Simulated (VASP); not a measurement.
Computed with HSE06 screened hybrid, VASP's PBE PAW potentials (set 64) (plane waves; VASP 6.6.1).

A VASP calculation is set up with these files.

INCAR:
```
# general
SYSTEM   = Zn36O36
PREC     = Normal
ENCUT    = 500   # plane-wave cut-off (eV)
LREAL    = Auto   # projection in real space or not
LASPH    = .TRUE.   # aspherical one-centre terms
ISYM     = 0

# electronic loop
EDIFF    = 1E-5   # SCF stop (eV)
NELM     = 50   # most electronic steps
NELMIN   = 4
ALGO     = Normal   # blocked Davidson
LMAXMIX  = 4   # l cut-off of mixed one-centre charges

# smearing
ISMEAR   = 0   # Gaussian
SIGMA    = 0.05   # width (eV)

# functional
GGA      = PE   # PBE
LHFCALC  = .TRUE.
AEXX     = 0.25
HFSCREEN = 0.2   # 1/Angstrom
PRECFOCK = Fast

# output
LWAVE    = .FALSE.
LCHARG   = .FALSE.
LORBIT   = 11   # lm-projected
NEDOS    = 601
```

KPOINTS:
```
Automatic mesh
0
G
  1 1 1
```

**POSCAR**
```
Zn36O36
10.1294290
  0.5056588765  -0.8627161888  -0.0054571447
  0.5239753642   0.8739705513  -0.0053519157
 -0.0106089292  -0.0000756246   1.0311680029
Zn O
36 36
Cartesian
  0.5973843780  -0.6137418860   0.2649602464
  0.7849511105  -0.1855114316   0.0109974118
  0.7468707754  -0.1380728243   0.4422282965
  0.4140208018   0.0425794986   0.4559870497
  0.5091206577  -0.1213735824   0.6410930744
  0.2196323407  -0.2223488059   0.7427471664
  0.8606625408   0.1086120077   0.4592980069
  0.7238157716   0.0336179248   0.8736168337
  0.4898970963  -0.3970652769   0.7964473182
  0.2899139385   0.2501907191   0.7131410894
  0.7855728413   0.3748816393   0.8511863699
  0.7548937559  -0.3024133810   0.7251124124
  0.2122014847   0.3132483558   0.9667606873
  0.3373698901   0.1295544120   0.1548034089
  0.5577431237   0.5354141118   0.1912414341
  0.5657556960  -0.0064213195   0.1389644460
  0.5224575540  -0.4522588335   0.5274330492
  0.3015414230   0.3369390530   0.4521025687
  0.2791721675   0.4622758883   0.1956411671
  0.5993023928   0.2818835793   0.0160081103
  0.5028023409   0.5820000531   0.4657022884
  0.1339300248  -0.0308930398   0.9583498446
  0.5361804848  -0.2659066877   0.3069815260
  0.3020262509  -0.5052437706   0.2809164271
  0.8825694980   0.0468917706   0.1652318255
  0.2587556668  -0.2311824310   0.4518587754
  0.9473111675  -0.1091086936   0.7143633568
  0.1415793226   0.0650111086   0.5436529831
  0.5627253694   0.2717697356   0.3277489598
  0.4822742801   0.5239067799   0.9056331708
  0.4662920916  -0.6527592096   0.0029776614
  0.7278658797   0.3779206893   0.5669491734
  0.1230368949  -0.0492810569   0.2337227008
  0.4589733909  -0.6764185198   0.7272387817
  0.4167269121   0.0724480753   0.8758651756
  0.4705505213  -0.2977349632   0.0117807061
  0.8011368512  -0.1513526876   0.8463907426
  0.6280254597   0.6583286198   0.3214596350
  0.0297793917   0.0252913041   0.0739624412
  0.6167090533  -0.6123825686   0.6206341410
  0.6600689817   0.5507608236   0.5851160946
  0.5854613170   0.6992881040   0.8416333414
  0.6506188630  -0.4482464449   0.3685286243
  0.4842351558   0.1346335411   0.0170683735
  0.5295481412  -0.4815308959   0.9658928965
  0.8595874406  -0.2286611650   0.5706544883
  0.6037734977   0.3771998618   0.8865373912
  0.4368246669   0.4346658271   0.3415323944
  0.3166604247   0.4081073937   0.8302083106
  0.4824492296   0.1028623447   0.2852909027
  0.5567999139   0.0046601882   0.7761690841
  0.2318195589   0.1248446235   0.8736157657
  0.2316310480   0.2845214012   0.1276713521
  0.4099168513  -0.1403228419   0.1224682454
  0.9803534279   0.0439606000   0.5998359835
  0.3656431988  -0.5079698349   0.6736243882
  0.3855426873  -0.3655949402   0.3872454652
  0.7355393885   0.2503828264   0.4295224476
  0.2835822375  -0.0617794258   0.0981764863
  0.6592762716   0.3692748851   0.1752811772
  0.4174968422  -0.6318120156   0.1953428556
  0.1789275635   0.0934770463   0.3541835065
  0.2970036487  -0.0833721473   0.5799311128
  0.3375017973  -0.3033778439   0.8813879351
  0.4170242289   0.5480060492   0.0612064658
  0.8666021154  -0.0356834793   0.3355316098
  0.5585132560  -0.1194957292   0.4437190573
  0.3959394920   0.2129211235   0.5551889656
  0.6339239337  -0.2712138686   0.1328675925
  0.5745108039  -0.3053979477   0.6564645423
  0.7356178328  -0.0003474352   0.0486658735
  0.8586276292   0.1826795999   0.8763825915
```

POTCAR, in this order: Zn O (PBE.64 set). Program: vasp_gam. Read from the step before: WAVECAR.

What VASP printed:

**OSZICAR**
```
       N       E                     dE             d eps       ncg     rms          rms(c)
DAV:   1    -0.390241383791E+03   -0.39024E+03   -0.24400E+01   976   0.411E+01    0.105E+01
DAV:   2    -0.389976976005E+03    0.26441E+00   -0.11594E+01   936   0.141E+01    0.367E+00
DAV:   3    -0.389986343425E+03   -0.93674E-02   -0.10410E+00   968   0.432E+00    0.210E+00
DAV:   4    -0.389984178466E+03    0.21650E-02   -0.14881E-01   840   0.132E+00    0.121E+00
DAV:   5    -0.389978303347E+03    0.58751E-02   -0.19043E-02   944   0.618E-01    0.692E-01
DAV:   6    -0.389976001773E+03    0.23016E-02   -0.25892E-03   952   0.313E-01    0.408E-01
DAV:   7    -0.389975356490E+03    0.64528E-03   -0.16970E-03   912   0.113E-01    0.242E-01
DAV:   8    -0.389975170269E+03    0.18622E-03   -0.33993E-04   840   0.594E-02    0.141E-01
DAV:   9    -0.389975101996E+03    0.68273E-04   -0.96983E-05   864   0.361E-02    0.835E-02
DAV:  10    -0.389975078706E+03    0.23290E-04   -0.35306E-05   680   0.271E-02    0.496E-02
DAV:  11    -0.389975069479E+03    0.92263E-05   -0.14698E-05   496   0.176E-02
   1 F= -.38997507E+03 E0= -.38997507E+03  d E =-.372585E-13
```

### OUTCAR
```
------------------------ aborting loop because EDIFF is reached ----------------------------------------
  volume of cell :      957.99
      direct lattice vectors                 reciprocal lattice vectors
     5.122035688 -8.738822382 -0.055277760     0.096523742 -0.057863244  0.000988818
     5.307571249  8.852822648 -0.054211850     0.095280866  0.055840199  0.000984370
    -0.107462395 -0.000766035 10.445143072     0.001005345 -0.000016405  0.095748619
  FREE ENERGIE OF THE ION-ELECTRON SYSTEM (eV)
  ---------------------------------------------------
  free  energy   TOTEN  =      -389.9750694793 eV

  energy  without entropy=     -389.9750694793  energy(sigma->0) =     -389.97506948

  exchange ACFDT corr.  =         0.00000000  see jH, gK, PRB 81, 115126

 total charge

# of ion       s       p       d       tot
------------------------------------------
    1        0.429   0.442   9.916  10.787
    2        0.425   0.416   9.913  10.753
    3        0.479   0.445   9.897  10.821
    4        0.407   0.372   9.900  10.679
    5        0.427   0.403   9.899  10.729
    6        0.414   0.376   9.893  10.683
    7        0.470   0.419   9.892  10.781
    8        0.409   0.385   9.899  10.692
    9        0.466   0.503   9.932  10.901
   10        0.434   0.435   9.907  10.776
   11        0.439   0.419   9.904  10.763
   12        0.435   0.468   9.927  10.830
   13        0.423   0.419   9.910  10.752
   14        0.421   0.446   9.927  10.795
   15        0.438   0.440   9.919  10.797
   16        0.411   0.404   9.909  10.725
   17        0.384   0.364   9.906  10.654
   18        0.474   0.425   9.899  10.798
   19        0.388   0.368   9.906  10.662
   20        0.477   0.467   9.913  10.857
   21        0.414   0.407   9.913  10.734
   22        0.410   0.382   9.895  10.687
   23        0.411   0.377   9.894  10.681
   24        0.432   0.445   9.918  10.795
   25        0.430   0.451   9.920  10.802
   26        0.426   0.423   9.909  10.758
   27        0.427   0.426   9.913  10.766
   28        0.404   0.367   9.892  10.663
   29        0.417   0.409   9.911  10.737
   30        0.392   0.360   9.897  10.649
   31        0.422   0.411   9.907  10.739
   32        0.477   0.466   9.914  10.857
   33        0.429   0.438   9.915  10.781
   34        0.433   0.429   9.914  10.776
   35        0.486   0.457   9.899  10.841
   36        0.411   0.337   9.885  10.633
   37        1.565   3.451   0.000   5.015
   38        1.560   3.470   0.000   5.030
   39        1.561   3.445   0.000   5.006
   40        1.570   3.434   0.000   5.005
   41        1.565   3.462   0.000   5.028
   42        1.563   3.444   0.000   5.008
   43        1.572   3.437   0.000   5.009
   44        1.561   3.498   0.000   5.059
   45        1.570   3.438   0.000   5.008
   46        1.563   3.463   0.000   5.025
   47        1.562   3.466   0.000   5.029
   48        1.569   3.438   0.000   5.007
   49        1.563   3.443   0.000   5.005
   50        1.562   3.481   0.000   5.043
   51        1.558   3.451   0.000   5.009
   52        1.567   3.416   0.000   4.983
   53        1.560   3.487   0.000   5.047
   54        1.584   3.320   0.000   4.904
   55        1.566   3.456   0.000   5.023
   56        1.570   3.466   0.000   5.036
   57        1.564   3.448   0.000   5.012
   58        1.563   3.461   0.000   5.024
   59        1.581   3.330   0.000   4.912
   60        1.560   3.478   0.000   5.038
   61        1.563   3.468   0.000   5.030
   62        1.566   3.436   0.000   5.002
   63        1.574   3.375   0.000   4.950
   64        1.568   3.421   0.000   4.988
   65        1.562   3.453   0.000   5.015
   66        1.565   3.451   0.000   5.016
   67        1.567   3.429   0.000   4.996
   68        1.567   3.429   0.000   4.996
   69        1.567   3.409   0.000   4.977
   70        1.563   3.486   0.000   5.050
   71        1.564   3.466   0.000   5.030
   72        1.566   3.431   0.000   4.997
--------------------------------------------------
tot         71.843 138.940 356.664 567.446
```
(Selected blocks of OUTCAR.)

OUTCAR:
```
 val. band max:        1.0074783977   @ k =   0.0000   0.0000   0.0000

 cond. band min:       3.5826887311   @ k =   0.0000   0.0000   0.0000


 Fermi energy:         1.2689779118

 k-point     1 :       0.0000    0.0000    0.0000
  band No.  band energies     occupation
      1     -22.6416      2.00000
      2     -20.0305      2.00000
      3     -19.8119      2.00000
      4     -19.7327      2.00000
      5     -19.6785      2.00000
      6     -19.6495      2.00000
      7     -19.5925      2.00000
      8     -19.5749      2.00000
      9     -19.5338      2.00000
     10     -19.5076      2.00000
     11     -19.4774      2.00000
     12     -19.4463      2.00000
     13     -19.3578      2.00000
     14     -19.3516      2.00000
     15     -19.3174      2.00000
     16     -19.2807      2.00000
     17     -19.2649      2.00000
     18     -19.2311      2.00000
     19     -19.1753      2.00000
     20     -19.1674      2.00000
     21     -19.1492      2.00000
     22     -19.1234      2.00000
     23     -19.0475      2.00000
     24     -19.0025      2.00000
     25     -18.9769      2.00000
     26     -18.9614      2.00000
     27     -18.9141      2.00000
     28     -18.8876      2.00000
     29     -18.8758      2.00000
     30     -18.8512      2.00000
     31     -18.8300      2.00000
     32     -18.7618      2.00000
     33     -18.7384      2.00000
     34     -18.6857      2.00000
     35     -18.6299      2.00000
     36     -17.1732      2.00000
     37      -8.1297      2.00000
     38      -7.9671      2.00000
     39      -7.9154      2.00000
     40      -7.8772      2.00000
     41      -7.8330      2.00000
     42      -7.8036      2.00000
     43      -7.7777      2.00000
     44      -7.7772      2.00000
     45      -7.7600      2.00000
     46      -7.7450      2.00000
     47      -7.7151      2.00000
     48      -7.7090      2.00000
     49      -7.6990      2.00000
     50      -7.6781      2.00000
     51      -7.6683      2.00000
...
```
